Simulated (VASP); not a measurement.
Computed with PBEsol GGA, VASP's PBE PAW potentials (set 64) (plane waves; VASP).

VASP input:

INCAR:
```
ISIF=3
LMAXMIX=4   ! l cut-off of mixed one-centre charges
LWAVE=.False.
ENCUT=500
ALGO=Normal   ! blocked Davidson
SIGMA=0.1   ! width (eV)
EDIFFG=-0.02   ! ionic stop
PREC=Accurate
EDIFF=1E-6
LASPH=.True.   ! aspherical one-centre terms
NSW=40   ! most ionic steps
SYSTEM=Zr
IBRION=2   ! conjugate gradients
GGA=PS   ! PBEsol
LCHARG=.False.
PSTRESS=100   ! kbar
ISMEAR=1   ! Methfessel-Paxton
LREAL=.False.
NELM=100   ! most electronic steps
```

**POSCAR**
```
Zr
1.0
  1.5392702851  -2.6660942782   0.0000000000
  1.5392702851   2.6660942782   0.0000000000
  0.0000000000   0.0000000000   5.0056797839
Zr
2
Cart
  1.5392702851   0.8886998701   1.2514199460
  1.5392702851  -0.8886998701   3.7542598379
```

### KPOINTS
```
Automatic mesh
0
Gamma
14 14 7
0 0 0
```

POTCAR, in this order: Zr_sv (PBE.64 set). Program: vasp_std.

Output

**OUTCAR**
```
 ion  position               nearest neighbor table
   1  0.333  0.667  0.250-   2 3.07   2 3.07   2 3.07   2 3.07   2 3.07   2 3.07
   2  0.667  0.333  0.750-   1 3.07   1 3.07   1 3.07   1 3.07   1 3.07   1 3.07
  LATTYP: Found a hexagonal cell.
 ALAT       =     3.0785405164
 C/A-ratio  =     1.6259911985
 Subroutine PRICEL returns:
 Original cell was already a primitive cell.
 Subroutine GETGRP returns: Found 24 space group operations
The static configuration has the point symmetry D_3d.
 The point group associated with its full space group is D_6h.
The dynamic configuration has the point symmetry D_3d.
 Subroutine INISYM returns: Found 24 space group operations
 Subroutine IBZKPT returns following result:
 Found     96 irreducible k-points:

 Following reciprocal coordinates:
            Coordinates               Weight
  0.000000  0.000000  0.000000      1.000000
  0.071429  0.000000  0.000000      6.000000
  0.142857 -0.000000  0.000000      6.000000
  0.214286  0.000000  0.000000      6.000000
  0.285714 -0.000000  0.000000      6.000000
  0.357143 -0.000000  0.000000      6.000000
  0.428571  0.000000  0.000000      6.000000
  0.500000 -0.000000  0.000000      3.000000
  0.071429  0.071429  0.000000      6.000000
  0.142857  0.071429  0.000000     12.000000
  0.214286  0.071429  0.000000     12.000000
  0.285714  0.071429  0.000000     12.000000
  0.357143  0.071429  0.000000     12.000000
  0.428571  0.071429  0.000000     12.000000
  0.142857  0.142857  0.000000      6.000000
  0.214286  0.142857  0.000000     12.000000
  0.285714  0.142857  0.000000     12.000000
  0.357143  0.142857  0.000000     12.000000
  0.428571  0.142857  0.000000      6.000000
  0.214286  0.214286  0.000000      6.000000
  0.285714  0.214286  0.000000     12.000000
  0.357143  0.214286  0.000000     12.000000
  0.285714  0.285714  0.000000      6.000000
  0.357143  0.285714  0.000000      6.000000
  0.000000  0.000000  0.142857      2.000000
  0.071429  0.000000  0.142857     12.000000
  0.142857 -0.000000  0.142857     12.000000
  0.214286  0.000000  0.142857     12.000000
  0.285714 -0.000000  0.142857     12.000000
  0.357143 -0.000000  0.142857     12.000000
  0.428571  0.000000  0.142857     12.000000
  0.500000 -0.000000  0.142857      6.000000
  0.071429  0.071429  0.142857     12.000000
  0.142857  0.071429  0.142857     24.000000
  0.214286  0.071429  0.142857     24.000000
  0.285714  0.071429  0.142857     24.000000
  0.357143  0.071429  0.142857     24.000000
  0.428571  0.071429  0.142857     24.000000
  0.142857  0.142857  0.142857     12.000000
  0.214286  0.142857  0.142857     24.000000
   k-points           NKPTS =     96   k-points in BZ     NKDIM =     96   number of bands    NBANDS=     16
   number of dos      NEDOS =    301   number of ions     NIONS =      2
   total plane-waves  NPLWV =  23040
   dimension x,y,z NGX =    24 NGY =   24 NGZ =   40
   dimension x,y,z NGXF=    48 NGYF=   48 NGZF=   80
   ions per type =               2
   PREC   = accura    normal or accurate (medium, high low for compatibility)
   ISTART =      0    job   : 0-new  1-cont  2-samecut
   ICHARG =      2    charge: 1-file 2-atom 10-const
   ISPIN  =      1    spin polarized calculation?
   LNONCOLLINEAR =      F non collinear calculations
   LSORBIT =      F    spin-orbit coupling
   INIWAV =      1    electr: 0-lowe 1-rand  2-diag
   ENCUT  =  500.0 eV  36.75 Ry    6.06 a.u.   5.61  5.61  9.13*2*pi/ulx,y,z
   NELM   =    100;   NELMIN=  2; NELMDL= -5     # of ELM steps
   EDIFF  = 0.1E-05   stopping-criterion for ELM
   LREAL  =      F    real-space projection
...
```

File OSZICAR:
```
       N       E                     dE             d eps       ncg     rms          rms(c)
DAV:   1     0.211804106734E+03    0.21180E+03   -0.13528E+04  3072   0.147E+03
DAV:   2    -0.450647436981E+01   -0.21631E+03   -0.21415E+03  3848   0.412E+02
DAV:   3    -0.184105966182E+02   -0.13904E+02   -0.13748E+02  5784   0.785E+01
DAV:   4    -0.186924608520E+02   -0.28186E+00   -0.28183E+00  3344   0.121E+01
DAV:   5    -0.186998244401E+02   -0.73636E-02   -0.73634E-02  4792   0.136E+00    0.190E+01
DAV:   6    -0.181426681501E+02    0.55716E+00   -0.85090E-01  3216   0.843E+00    0.809E+00
DAV:   7    -0.180395804297E+02    0.10309E+00   -0.61516E-01  4552   0.617E+00    0.116E+00
DAV:   8    -0.180455719951E+02   -0.59916E-02   -0.44014E-02  3976   0.192E+00    0.259E-01
DAV:   9    -0.180457063443E+02   -0.13435E-03   -0.11758E-03  3888   0.365E-01    0.393E-02
DAV:  10    -0.180456701517E+02    0.36193E-04   -0.32211E-05  4352   0.504E-02    0.228E-02
DAV:  11    -0.180456719652E+02   -0.18135E-05   -0.98781E-06  3488   0.419E-02    0.516E-03
DAV:  12    -0.180456716351E+02    0.33013E-06   -0.28671E-07  2152   0.519E-03
   1 F= -.15481348E+02 E0= -.15481639E+02  d E =-.154813E+02
       N       E                     dE             d eps       ncg     rms          rms(c)
DAV:   1    -0.180540797294E+02   -0.84078E-02   -0.57309E-02  3512   0.255E+00    0.409E-01
DAV:   2    -0.180527267102E+02    0.13530E-02   -0.42434E-03  3528   0.647E-01    0.126E-01
DAV:   3    -0.180524526438E+02    0.27407E-03   -0.17923E-03  4576   0.329E-01    0.794E-02
DAV:   4    -0.180524910493E+02   -0.38405E-04   -0.96041E-05  3952   0.693E-02    0.309E-02
DAV:   5    -0.180525157731E+02   -0.24724E-04   -0.94650E-05  4728   0.590E-02    0.131E-02
DAV:   6    -0.180525153221E+02    0.45103E-06   -0.29719E-06  2920   0.162E-02
   2 F= -.15481349E+02 E0= -.15481643E+02  d E =-.104849E-05
       N       E                     dE             d eps       ncg     rms          rms(c)
DAV:   1    -0.180495856351E+02    0.29301E-02   -0.13613E-02  3488   0.124E+00    0.200E-01
DAV:   2    -0.180492567517E+02    0.32888E-03   -0.10082E-03  3504   0.315E-01    0.620E-02
DAV:   3    -0.180491881484E+02    0.68603E-04   -0.42560E-04  4600   0.160E-01    0.388E-02
DAV:   4    -0.180492004813E+02   -0.12333E-04   -0.22131E-05  3920   0.336E-02    0.150E-02
DAV:   5    -0.180492100524E+02   -0.95711E-05   -0.22640E-05  4736   0.287E-02    0.617E-03
DAV:   6    -0.180492108425E+02   -0.79011E-06   -0.59928E-07  2016   0.772E-03
   3 F= -.15481382E+02 E0= -.15481675E+02  d E =-.341990E-04
```

OUTCAR:
```
------------------------ aborting loop because EDIFF is reached ----------------------------------------
  FORCE on cell =-STRESS in cart. coord.  units (eV):
  Direction    XX          YY          ZZ          XY          YZ          ZX
  --------------------------------------------------------------------------------------
  Total        2.5486466      2.5486464      2.5758545      0.0000000     -0.0000000     -0.0000000
  in kB       99.2529779     99.2529730    100.3125458      0.0000000     -0.0000000     -0.0000000
  external PRESSURE =      -0.3938344 kB  Pullay stress =     100.0000000 kB
  volume of cell :       41.14
      direct lattice vectors                 reciprocal lattice vectors
     1.539659216 -2.666767922 -0.000000000     0.324747187 -0.187492881 -0.000000000
     1.539659216  2.666767922  0.000000000     0.324747187  0.187492881 -0.000000000
     0.000000000  0.000000000  5.009989640     0.000000000 -0.000000000  0.199601211
 POSITION                                       TOTAL-FORCE (eV/Angst)
 -----------------------------------------------------------------------------------
      1.53966      0.88892      1.25250        -0.000000     -0.000000      0.000000
      1.53966     -0.88892      3.75749         0.000000      0.000000     -0.000000
 -----------------------------------------------------------------------------------
    total drift:                                0.000000      0.001093     -0.000018
  FREE ENERGIE OF THE ION-ELECTRON SYSTEM (eV)
  ---------------------------------------------------
  free  energy   TOTEN  =       -18.0492108425 eV

  energy  without entropy=      -18.0500900003  energy(sigma->0) =      -18.04950390
  enthalpy is  TOTEN    =       -15.4813820184 eV   P V=        2.5678288241

 reached required accuracy - stopping structural energy minimisation
```
(Selected blocks of OUTCAR.)

CONTCAR:
```
Zr
   1.00000000000000
     1.5396592160949611   -2.6667679224555609   -0.0000000000000000
     1.5396592160949611    2.6667679224555609    0.0000000000000000
     0.0000000000000000    0.0000000000000000    5.0099896401854149
  Zr
     2
Direct
     0.3333330000000032    0.6666669999999968    0.2500000000000000
     0.6666669999999968    0.3333330000000032    0.7500000000000000
```

### OUTCAR
```
 val. band max:       10.3233513966   @ k =   0.0000   0.0000   0.4286

 cond. band min:      10.3398858881   @ k =   0.4286   0.0714   0.0000


 Fermi energy:        10.3245819113

 k-point     1 :       0.0000    0.0000    0.0000
  band No.  band energies     occupation
      1     -38.2145      2.00000
      2     -37.9754      2.00000
      3     -16.9909      2.00000
      4     -15.7074      2.00000
      5     -15.7074      2.00000
      6     -15.5530      2.00000
      7     -15.5232      2.00000
      8     -15.5232      2.00000
      9       4.4535      2.00000
     10       6.9212      2.00000
     11      11.1503     -0.00000
     12      11.2099     -0.00000
     13      11.2099     -0.00000
     14      11.8566     -0.00000
     15      11.9771     -0.00000
     16      11.9772     -0.00000

 k-point     2 :       0.0714    0.0000    0.0000
  band No.  band energies     occupation
      1     -38.2044      2.00000
      2     -37.9705      2.00000
      3     -16.9678      2.00000
      4     -15.7639      2.00000
      5     -15.7250      2.00000
      6     -15.5814      2.00000
      7     -15.5615      2.00000
      8     -15.5307      2.00000
      9       4.6227      2.00000
     10       7.0802      2.00000
     11      10.7335     -0.00000
     12      11.3682     -0.00000
     13      11.4802     -0.00000
     14      11.5300     -0.00000
     15      11.8254     -0.00000
     16      12.1275     -0.00000

 k-point     3 :       0.1429   -0.0000    0.0000
  band No.  band energies     occupation
      1     -38.1758      2.00000
      2     -37.9571      2.00000
      3     -16.9010      2.00000
      4     -15.9217      2.00000
      5     -15.7730      2.00000
      6     -15.7403      2.00000
      7     -15.5875      2.00000
      8     -15.5529      2.00000
      9       5.1003      2.00000
     10       7.4989      2.00000
     11      10.1903      2.06728
     12      10.6252     -0.00018
     13      11.4016     -0.00000
...
```

The compound is Zr in the hcp structure. This run relaxes it under an external pressure of 10 GPa. Symmetry was kept, so distortions that lower it aren't found.
